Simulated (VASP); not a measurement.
These are PBE GGA, VASP's PBE PAW potentials (set 64) (plane waves; VASP 6.6.1) values and carry that method's errors.

VASP ran on this input.

### INCAR
```
! general
SYSTEM =Ta2N
PREC   =Accurate
ENCUT  =200
LREAL  =.FALSE.   ! projection in real space or not
LASPH  =.TRUE.

! electronic loop
EDIFF  =1E-04
NELM   =100
ALGO   =Normal   ! blocked Davidson
LMAXMIX=6   ! l cut-off of mixed one-centre charges

! smearing
ISMEAR =1   ! Methfessel-Paxton
SIGMA  =0.272   ! width (eV)

! functional
GGA    =PE   ! PBE

! ions
IBRION =2   ! conjugate gradients
NSW    =50
ISIF   =2   ! forces and stress, cell fixed
EDIFFG =-0.01   ! ionic stop

! output
LWAVE  =.FALSE.
LCHARG =.FALSE.
```

File KPOINTS:
```
Automatic mesh
0
Gamma
8 8 1
0 0 0
```

**POSCAR**
```
Ta2N
1
    2.8916510000     0.0000000000     0.0000000000
   -1.4458250000     2.5042430000     0.0000000000
    0.0000000000     0.0000000000    16.3510660000
N Ta
1 2
Direct
 -0.0010350000  -0.0066330000   0.4978230000
  0.3519290000   0.6837400000   0.5710500000
  0.6491060000   0.3228920000   0.4311270000
```

POTCAR, in this order: N Ta_pv (PBE.64 set). Program: vasp_std.

Output

**OUTCAR**
```
 ion  position               nearest neighbor table
   1  0.999  0.993  0.498-   3 1.96   3 2.00   2 2.02   3 2.02   2 2.05   2 2.10
   2  0.352  0.684  0.571-   1 2.02   1 2.05   1 2.10   3 2.79   3 2.82   3 2.89
   3  0.649  0.323  0.431-   1 1.96   1 2.00   1 2.02   2 2.79   2 2.82   2 2.89
  LATTYP: Found a hexagonal cell.
 ALAT       =     2.8916510000
 C/A-ratio  =     5.6545779556
 Subroutine PRICEL returns:
 Original cell was already a primitive cell.
 Subroutine GETGRP returns: Found  1 space group operations
The static configuration has the point symmetry C_1 .
The dynamic configuration has the point symmetry C_1 .
 Subroutine INISYM returns: Found  1 space group operations
 Subroutine IBZKPT returns following result:
 Found     34 irreducible k-points:

 Following reciprocal coordinates:
            Coordinates               Weight
  0.000000  0.000000  0.000000      1.000000
  0.125000 -0.000000  0.000000      2.000000
  0.000000  0.125000  0.000000      2.000000
 -0.125000  0.125000  0.000000      2.000000
  0.250000 -0.000000  0.000000      2.000000
  0.000000  0.250000  0.000000      2.000000
 -0.250000  0.250000  0.000000      2.000000
  0.375000 -0.000000  0.000000      2.000000
  0.000000  0.375000  0.000000      2.000000
 -0.375000  0.375000  0.000000      2.000000
  0.500000 -0.000000  0.000000      1.000000
  0.000000  0.500000  0.000000      1.000000
  0.500000  0.500000  0.000000      1.000000
  0.125000  0.125000  0.000000      2.000000
 -0.125000  0.250000  0.000000      2.000000
 -0.250000  0.125000  0.000000      2.000000
  0.250000  0.125000  0.000000      2.000000
 -0.125000  0.375000  0.000000      2.000000
 -0.375000  0.250000  0.000000      2.000000
 -0.250000  0.375000  0.000000      2.000000
  0.125000  0.250000  0.000000      2.000000
  0.375000 -0.125000  0.000000      2.000000
...
```

### OSZICAR
```
...
DAV:   6    -0.305423333033E+02    0.23335E+01   -0.13393E+01  1300   0.256E+01    0.201E+01
DAV:   7    -0.304256994500E+02    0.11663E+00   -0.23024E+00  1621   0.117E+01    0.465E+00
DAV:   8    -0.306471369193E+02   -0.22144E+00   -0.71477E+00  1493   0.161E+01    0.249E+00
DAV:   9    -0.303018458392E+02    0.34529E+00   -0.27604E+00  1603   0.853E+00    0.461E-01
DAV:  10    -0.303055340283E+02   -0.36882E-02   -0.29494E-02  1479   0.132E+00    0.212E-01
DAV:  11    -0.303052938261E+02    0.24020E-03   -0.22191E-03  1561   0.399E-01    0.103E-01
DAV:  12    -0.303050037023E+02    0.29012E-03   -0.59507E-04  1216   0.144E-01    0.291E-02
DAV:  13    -0.303048210164E+02    0.18269E-03   -0.25797E-04  1175   0.637E-02    0.206E-02
DAV:  14    -0.303047538040E+02    0.67212E-04   -0.11171E-04   959   0.376E-02
   1 F= -.30304754E+02 E0= -.30304321E+02  d E =-.303048E+02
       N       E                     dE             d eps       ncg     rms          rms(c)
DAV:   1    -0.282817903611E+02    0.20230E+01   -0.42171E+02  1167   0.206E+02    0.145E+01
DAV:   2    -0.313523399476E+02   -0.30705E+01   -0.31869E+01  1211   0.465E+01    0.684E+00
DAV:   3    -0.327621989833E+02   -0.14099E+01   -0.21981E+01  1637   0.218E+01    0.619E+00
DAV:   4    -0.311998129903E+02    0.15624E+01   -0.10883E+01  1710   0.114E+01    0.226E+00
DAV:   5    -0.312215249053E+02   -0.21712E-01   -0.15195E-01  1540   0.230E+00    0.569E-01
DAV:   6    -0.312191866842E+02    0.23382E-02   -0.36846E-02  1574   0.133E+00    0.300E-01
DAV:   7    -0.312176854969E+02    0.15012E-02   -0.24634E-02  1611   0.704E-01    0.978E-02
DAV:   8    -0.312176994672E+02   -0.13970E-04   -0.39309E-03  1470   0.351E-01    0.512E-02
DAV:   9    -0.312177191649E+02   -0.19698E-04   -0.75727E-04  1019   0.128E-01
   2 F= -.31217719E+02 E0= -.31209494E+02  d E =-.912965E+00
       N       E                     dE             d eps       ncg     rms          rms(c)
DAV:   1    -0.312013252078E+02    0.16374E-01   -0.53116E+00  1156   0.213E+01    0.117E+00
DAV:   2    -0.312364994553E+02   -0.35174E-01   -0.39376E-01  1245   0.538E+00    0.650E-01
DAV:   3    -0.312587471711E+02   -0.22248E-01   -0.44999E-01  1628   0.286E+00    0.940E-01
DAV:   4    -0.312318157123E+02    0.26931E-01   -0.23594E-01  1568   0.227E+00    0.253E-01
DAV:   5    -0.312330408932E+02   -0.12252E-02   -0.27496E-03  1428   0.374E-01    0.794E-02
DAV:   6    -0.312330360614E+02    0.48318E-05   -0.19689E-04  1140   0.115E-01
   3 F= -.31233036E+02 E0= -.31224071E+02  d E =-.928282E+00
       N       E                     dE             d eps       ncg     rms          rms(c)
DAV:   1    -0.309325241964E+02    0.30052E+00   -0.74323E+01  1157   0.763E+01    0.591E+00
DAV:   2    -0.315342122529E+02   -0.60169E+00   -0.67383E+00  1400   0.186E+01    0.304E+00
DAV:   3    -0.317088669842E+02   -0.17465E+00   -0.10243E+01  1607   0.101E+01    0.346E+00
DAV:   4    -0.313096773168E+02    0.39919E+00   -0.13755E+00  1620   0.512E+00    0.110E+00
DAV:   5    -0.313143970963E+02   -0.47198E-02   -0.21363E-01  1693   0.253E+00    0.422E-01
DAV:   6    -0.313138172728E+02    0.57982E-03   -0.13429E-01  1633   0.157E+00    0.335E-01
DAV:   7    -0.313112212464E+02    0.25960E-02   -0.66383E-02  1576   0.105E+00    0.149E-01
DAV:   8    -0.313106407667E+02    0.58048E-03   -0.11005E-02  1620   0.443E-01    0.480E-02
DAV:   9    -0.313106548970E+02   -0.14130E-04   -0.10219E-03  1049   0.146E-01    0.212E-02
DAV:  10    -0.313106442542E+02    0.10643E-04   -0.60452E-05   624   0.455E-02
   4 F= -.31310644E+02 E0= -.31301241E+02  d E =-.776082E-01
       N       E                     dE             d eps       ncg     rms          rms(c)
DAV:   1    -0.312992316755E+02    0.11423E-01   -0.91122E+00  1156   0.263E+01    0.181E+00
DAV:   2    -0.313544240771E+02   -0.55192E-01   -0.64721E-01  1373   0.624E+00    0.975E-01
DAV:   3    -0.313983782618E+02   -0.43954E-01   -0.12939E+00  1594   0.444E+00    0.145E+00
DAV:   4    -0.313373957855E+02    0.60982E-01   -0.42556E-01  1614   0.283E+00    0.310E-01
DAV:   5    -0.313394735734E+02   -0.20778E-02   -0.40199E-03  1510   0.426E-01    0.118E-01
DAV:   6    -0.313395339224E+02   -0.60349E-04   -0.33629E-04  1380   0.185E-01
   5 F= -.31339534E+02 E0= -.31330271E+02  d E =-.106498E+00
       N       E                     dE             d eps       ncg     rms          rms(c)
DAV:   1    -0.313394364319E+02    0.37141E-04   -0.13546E-02  1194   0.105E+00    0.739E-02
DAV:   2    -0.313395351016E+02   -0.98670E-04   -0.11927E-03  1441   0.276E-01    0.425E-02
DAV:   3    -0.313395836964E+02   -0.48595E-04   -0.23143E-03  1192   0.249E-01    0.619E-02
DAV:   4    -0.313394927763E+02    0.90920E-04   -0.83800E-04   957   0.165E-01
   6 F= -.31339493E+02 E0= -.31330230E+02  d E =-.106457E+00
       N       E                     dE             d eps       ncg     rms          rms(c)
DAV:   1    -0.313393789323E+02    0.20476E-03   -0.38471E-01  1156   0.537E+00    0.256E-01
DAV:   2    -0.313409448207E+02   -0.15659E-02   -0.17553E-02  1336   0.116E+00    0.116E-01
DAV:   3    -0.313421075471E+02   -0.11627E-02   -0.15411E-02  1611   0.648E-01    0.192E-01
DAV:   4    -0.313408868096E+02    0.12207E-02   -0.12531E-02  1486   0.522E-01    0.473E-02
DAV:   5    -0.313409747933E+02   -0.87984E-04   -0.12391E-04   901   0.824E-02
   7 F= -.31340975E+02 E0= -.31331751E+02  d E =-.148202E-02
       N       E                     dE             d eps       ncg     rms          rms(c)
DAV:   1    -0.313408190156E+02    0.67794E-04   -0.76256E-02  1156   0.239E+00    0.120E-01
DAV:   2    -0.313411356794E+02   -0.31666E-03   -0.36033E-03  1372   0.522E-01    0.553E-02
DAV:   3    -0.313414561828E+02   -0.32050E-03   -0.44856E-03  1330   0.352E-01    0.102E-01
DAV:   4    -0.313411017513E+02    0.35443E-03   -0.33461E-03  1260   0.290E-01    0.215E-02
DAV:   5    -0.313411390591E+02   -0.37308E-04   -0.23615E-05   728   0.387E-02
   8 F= -.31341139E+02 E0= -.31331932E+02  d E =-.164628E-02
       N       E                     dE             d eps       ncg     rms          rms(c)
DAV:   1    -0.313410711632E+02    0.30588E-04   -0.26804E-02  1158   0.150E+00    0.745E-02
DAV:   2    -0.313412220386E+02   -0.15088E-03   -0.16866E-03  1185   0.369E-01    0.399E-02
DAV:   3    -0.313413283646E+02   -0.10633E-03   -0.16234E-03  1200   0.212E-01    0.625E-02
DAV:   4    -0.313412018773E+02    0.12649E-03   -0.12448E-03  1038   0.187E-01    0.167E-02
DAV:   5    -0.313412184973E+02   -0.16620E-04   -0.18686E-05   642   0.331E-02
   9 F= -.31341218E+02 E0= -.31331991E+02  d E =-.794382E-04
       N       E                     dE             d eps       ncg     rms          rms(c)
DAV:   1    -0.313412142852E+02   -0.12408E-04   -0.13760E-03  1160   0.341E-01    0.183E-02
DAV:   2    -0.313412216335E+02   -0.73482E-05   -0.89182E-05   743   0.859E-02
  10 F= -.31341222E+02 E0= -.31331989E+02  d E =-.825744E-04
       N       E                     dE             d eps       ncg     rms          rms(c)
DAV:   1    -0.313412284451E+02   -0.14160E-04   -0.15018E-04   583   0.836E-02    0.158E-02
DAV:   2    -0.313414193387E+02   -0.19089E-03   -0.26709E-03  1187   0.277E-01    0.737E-02
DAV:   3    -0.313411960605E+02    0.22328E-03   -0.19023E-03  1130   0.218E-01    0.474E-03
DAV:   4    -0.313412206313E+02   -0.24571E-04   -0.87148E-06   632   0.197E-02
  11 F= -.31341221E+02 E0= -.31331989E+02  d E =-.815722E-04
       N       E                     dE             d eps       ncg     rms          rms(c)
DAV:   1    -0.313412181477E+02   -0.22087E-04   -0.31166E-03  1159   0.512E-01    0.253E-02
DAV:   2    -0.313412332856E+02   -0.15138E-04   -0.18950E-04   947   0.123E-01
  12 F= -.31341233E+02 E0= -.31332000E+02  d E =-.126543E-04
```

### OUTCAR
```
------------------------ aborting loop because EDIFF is reached ----------------------------------------
  FORCE on cell =-STRESS in cart. coord.  units (eV):
  Direction    XX          YY          ZZ          XY          YZ          ZX
  --------------------------------------------------------------------------------------
  Total       -8.4388340     -8.4617323    -10.0840307     -0.0388348     -0.0106594      0.0350446
  in kB     -114.1890902   -114.4989357   -136.4508752     -0.5254880     -0.1442361      0.4742021
  external PRESSURE =    -121.7129670 kB  Pullay stress =       0.0000000 kB
  volume of cell :      118.40
      direct lattice vectors                 reciprocal lattice vectors
     2.891651000  0.000000000  0.000000000     0.345823199  0.199661066  0.000000000
    -1.445825000  2.504243000  0.000000000     0.000000000  0.399322270  0.000000000
     0.000000000  0.000000000 16.351066000     0.000000000  0.000000000  0.061158092
 POSITION                                       TOTAL-FORCE (eV/Angst)
 -----------------------------------------------------------------------------------
     -1.44581      2.50423      8.17566        -0.000440      0.000331     -0.007497
     -0.00342      1.67051      9.58291         0.006785     -0.002186      0.001724
      1.44924      0.83374      6.76803        -0.006345      0.001855      0.005773
 -----------------------------------------------------------------------------------
    total drift:                                0.000255     -0.000202     -0.002157
  FREE ENERGIE OF THE ION-ELECTRON SYSTEM (eV)
  ---------------------------------------------------
  free  energy   TOTEN  =       -31.3412332856 eV

  energy  without entropy=      -31.3135324847  energy(sigma->0) =      -31.33199969

 reached required accuracy - stopping structural energy minimisation
```
(Selected blocks of OUTCAR.)

File CONTCAR:
```
Ta2N
   1.00000000000000
     2.8916510000000000    0.0000000000000000    0.0000000000000000
    -1.4458249999999999    2.5042430000000002    0.0000000000000000
     0.0000000000000000    0.0000000000000000   16.3510659999999994
  N               Ta
     1     2
Direct
     0.0000027237359956    0.9999958946822821    0.5000077847878911
     0.3323524643231845    0.6670724003503633    0.5860725539302502
     0.6676448119408198    0.3329307049673571    0.4139196612818515
```

A cut-off of 200 eV is far too low for nitrogen: the total energy and the relaxed positions aren't converged, though the run stops normally. The stress carries a large Pulay error, which pulls relaxed volumes low. The cell holds a wide vacuum, so values per volume refer to the whole cell.

The cell is a sheet with vacuum, built from a generated structure.
